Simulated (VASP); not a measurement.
Here is a VASP 6.6.1 calculation.

Contents of INCAR:

```
SYSTEM = TaMo2N2
PREC     = Accurate       ! precision mode
ENCUT    = 520            ! plane-wave cutoff, eV
EDIFF    = 1E-7           ! SCF threshold, eV
ISMEAR   = -1             ! smearing method
SIGMA    = 0.1            ! smearing width, eV
LREAL    = .False.        ! projectors in reciprocal space
LASPH    = .True.         ! aspherical terms in the spheres
NELM     = 100            ! most SCF steps
ALGO     = Normal         ! electronic algorithm
ISIF     = 2              ! what is computed and relaxed
LWAVE    = .False.        ! write WAVECAR
LCHARG   = .False.        ! write CHGCAR
GGA      = PE             ! functional
NBANDS   = 32             ! bands
```

The input KPOINTS:

```
regular mesh
0
Gamma
  5 5 2
  0 0 0
```

POSCAR

```
TaMo2N2
1.0
    3.0336900000     -0.0038940000     -0.0170330000
   -0.0038940000      3.0467010000      0.0079800000
   -0.0431210000      0.0202020000      7.7086220000
Mo Ta N
2 1 2
Direct
    0.0372362072      0.5159384814      0.8887095586
    0.5101286496      0.0040693682      0.0845605801
    0.9349346433      0.4884585376      0.3238055832
    0.9846629623      0.4792973226      0.6704111282
    0.4254084033      0.9890703025      0.3554133541
```

Potentials or basis: VASP PAW PBE potentials, release 64 (Mo_sv, Ta_pv, N).

The run is started by

```bash
$ cat potpaw_PBE.64/Mo_sv/POTCAR potpaw_PBE.64/Ta_pv/POTCAR potpaw_PBE.64/N/POTCAR > POTCAR
$ mpirun -np 1 vasp_std > vasp.out
```

Problem. Estimate the pressure.

Solution. 9.8 GPa.

Problem. Estimate the band gap on the k mesh.

Solution. None (metal or under the smearing width).

Problem. Predict the largest force.

Solution. 3.238 eV/Å.

Stress tensor (GPa, compression positive):
```
 8.53  0.25  6.03
 0.25  8.27  1.88
 6.03  1.88 12.46
```

Caveat: the k mesh is coarse (spacing up to 0.41 Å⁻¹), so the values aren't converged. Spin-orbit coupling is left out, which matters for the levels of Ta.

Cost: the PBE single point behind this (5 atoms in its input) took 87 s of wall time on one MPI rank of Intel Xeon Platinum 8259CL (Skylake/Cascade Lake). The host was shared with other jobs, which can slow a run.
